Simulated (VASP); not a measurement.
Level of theory: r2SCAN+rVV10, VASP's PBE PAW potentials (set 64) (plane waves; VASP).

VASP ran on this input.

**KPOINTS**
```
Automatic mesh
0
gamma
6 6 6
0 0 0
```

INCAR:
```
# general
SYSTEM   = KNbO3
PREC     = Accurate
ENCUT    = 520
LREAL    = .FALSE.
LASPH    = .TRUE.

# electronic loop
EDIFF    = 1E-7
NELM     = 100
ALGO     = Normal
LMAXMIX  = 4
LMIXTAU  = .TRUE.

# smearing
ISMEAR   = -5

# functional
METAGGA  = R2SCAN
LUSE_VDW = .TRUE.
BPARAM   = 11.95
CPARAM   = 0.0093

# ions
ISIF     = 2

# output
LWAVE    = .FALSE.
LCHARG   = .FALSE.
LORBIT   = 11
NEDOS    = 601

# other
LEFG     = .TRUE.
```

**KPOINTS_OPT**
```
k-points along high-symmetry lines
5
Line-mode
Reciprocal
  0.000000   0.000000   0.000000 ! GAMMA
  0.000000   0.500000   0.500000 ! Y

  0.000000   0.500000   0.500000 ! Y
  0.000000   0.502006   0.497994 ! C_0

  0.000000   0.497994  -0.497994 ! SIGMA_0
  0.000000   0.000000   0.000000 ! GAMMA

  0.000000   0.000000   0.000000 ! GAMMA
  0.500000   0.000000   0.000000 ! Z

  0.500000   0.000000   0.000000 ! Z
  0.500000   0.497994  -0.497994 ! A_0

  0.500000   0.502006   0.497994 ! E_0
  0.500000   0.500000   0.500000 ! T

  0.500000   0.500000   0.500000 ! T
  0.000000   0.500000   0.500000 ! Y

  0.000000   0.000000   0.000000 ! GAMMA
  0.000000   0.500000   0.000000 ! S

  0.000000   0.500000   0.000000 ! S
  0.500000   0.500000   0.000000 ! R

  0.500000   0.500000   0.000000 ! R
  0.500000   0.000000   0.000000 ! Z

  0.500000   0.000000   0.000000 ! Z
  0.500000   0.500000   0.500000 ! T
```

### POSCAR
```
KNbO3
1
    3.9630808555     0.0000000000     0.0000000000
    0.0000000000     2.8460925693     2.8561734261
    0.0000000000    -2.8460925693     2.8561734261
Nb K O
1 1 3
Direct
  0.0000000000   0.9990724052   0.9990724052
  0.5000000000   0.5128174873   0.5128174873
  0.5000000000   0.0335060179   0.0335060179
  0.0000000000   0.5337184022   0.0288856873
  0.0000000000   0.0288856873   0.5337184022
```

POTCAR, in this order: Nb_sv K_sv O (PBE.64 set). Program: vasp_std.

Output

OSZICAR:
```
       N       E                     dE             d eps       ncg     rms          rms(c)
DAV:   1     0.373415911583E+03    0.37342E+03   -0.23073E+04  2496   0.172E+03
DAV:   2    -0.549764414221E+02   -0.42839E+03   -0.42258E+03  3176   0.565E+02
DAV:   3    -0.838060287244E+02   -0.28830E+02   -0.28738E+02  4064   0.131E+02
DAV:   4    -0.851086279196E+02   -0.13026E+01   -0.13012E+01  4160   0.231E+01
DAV:   5    -0.851265317161E+02   -0.17904E-01   -0.17901E-01  3912   0.270E+00    0.198E+01
DAV:   6    -0.632826446426E+02    0.21844E+02   -0.34407E+01  3960   0.529E+01    0.546E+00
DAV:   7    -0.610194069610E+02    0.22632E+01   -0.21208E+00  3336   0.125E+01    0.294E+00
DAV:   8    -0.648201333074E+02   -0.38007E+01   -0.12886E+00  3088   0.101E+01    0.129E+00
DAV:   9    -0.616005239086E+02    0.32196E+01   -0.84258E-01  3064   0.820E+00    0.344E-01
DAV:  10    -0.617315954883E+02   -0.13107E+00   -0.89871E-02  4384   0.264E+00    0.412E-01
DAV:  11    -0.617044128135E+02    0.27183E-01   -0.71738E-03  3528   0.778E-01    0.271E-01
DAV:  12    -0.617748957224E+02   -0.70483E-01   -0.47193E-02  2688   0.245E+00    0.131E-01
DAV:  13    -0.617723996110E+02    0.24961E-02   -0.41638E-03  3576   0.622E-01    0.645E-02
DAV:  14    -0.617724558099E+02   -0.56199E-04   -0.10938E-04  3912   0.818E-02    0.600E-02
DAV:  15    -0.617725613784E+02   -0.10557E-03   -0.50313E-05  4136   0.736E-02    0.546E-02
DAV:  16    -0.617754471561E+02   -0.28858E-02   -0.16525E-03  2712   0.437E-01    0.694E-02
DAV:  17    -0.617755033801E+02   -0.56224E-04   -0.76678E-05  4144   0.816E-02    0.457E-02
DAV:  18    -0.617755383309E+02   -0.34951E-04   -0.19125E-05  3312   0.385E-02    0.284E-02
DAV:  19    -0.617755533694E+02   -0.15039E-04   -0.87919E-06  3520   0.308E-02    0.242E-02
DAV:  20    -0.617755555509E+02   -0.21815E-05   -0.67318E-06  2944   0.203E-02    0.149E-02
DAV:  21    -0.617755556424E+02   -0.91470E-07   -0.89403E-07  3976   0.948E-03
   1 F= -.61775556E+02 E0= -.61775556E+02  d E =0.000000E+00
       N       E                     dE             ncg
       N       E                     dE             ncg
```

**OUTCAR**
```
------------------------ aborting loop because EDIFF is reached ----------------------------------------
  FORCE on cell =-STRESS in cart. coord.  units (eV):
  Direction    XX          YY          ZZ          XY          YZ          ZX
  --------------------------------------------------------------------------------------
  Total       -0.0074207     -0.0285839     -0.0016600      0.0000000      0.0000000      0.0000000
  in kB       -0.1845277     -0.7107795     -0.0412772      0.0000000      0.0000000      0.0000000
  external PRESSURE =      -0.3121948 kB  Pullay stress =       0.0000000 kB
  volume of cell :       64.43
      direct lattice vectors                 reciprocal lattice vectors
     3.963080855  0.000000000  0.000000000     0.252328942  0.000000000  0.000000000
     0.000000000  2.846092569  2.856173426     0.000000000  0.175679458  0.175059398
     0.000000000 -2.846092569  2.856173426     0.000000000 -0.175679458  0.175059398
 POSITION                                       TOTAL-FORCE (eV/Angst)
 -----------------------------------------------------------------------------------
      0.00000      0.00000      5.70705         0.000000      0.000000      0.021202
      1.98154      0.00000      2.92939         0.000000      0.000000      0.009253
      1.98154      0.00000      0.19140         0.000000      0.000000     -0.007439
      0.00000      1.43680      1.60689         0.000000      0.000594     -0.011508
      0.00000     -1.43680      1.60689         0.000000     -0.000594     -0.011508
 -----------------------------------------------------------------------------------
    total drift:                                0.000000     -0.000000     -0.000573
  FREE ENERGIE OF THE ION-ELECTRON SYSTEM (eV)
  ---------------------------------------------------
  free  energy   TOTEN  =       -61.7755556424 eV

  energy  without entropy=      -61.7755556424  energy(sigma->0) =      -61.77555564

 total charge

# of ion       s       p       d       tot
------------------------------------------
    1        2.206   6.134   1.997  10.337
    2        1.962   5.695   0.043   7.700
    3        1.571   3.521   0.000   5.092
    4        1.574   3.511   0.000   5.085
    5        1.574   3.511   0.000   5.085
--------------------------------------------------
tot          8.887  22.372   2.040  33.299
```
(Selected blocks of OUTCAR.)

The structure comes from a measured KNbO3 entry (Amm2) of the Crystallography Open Database, whose conditions weren't checked. It was relaxed first.
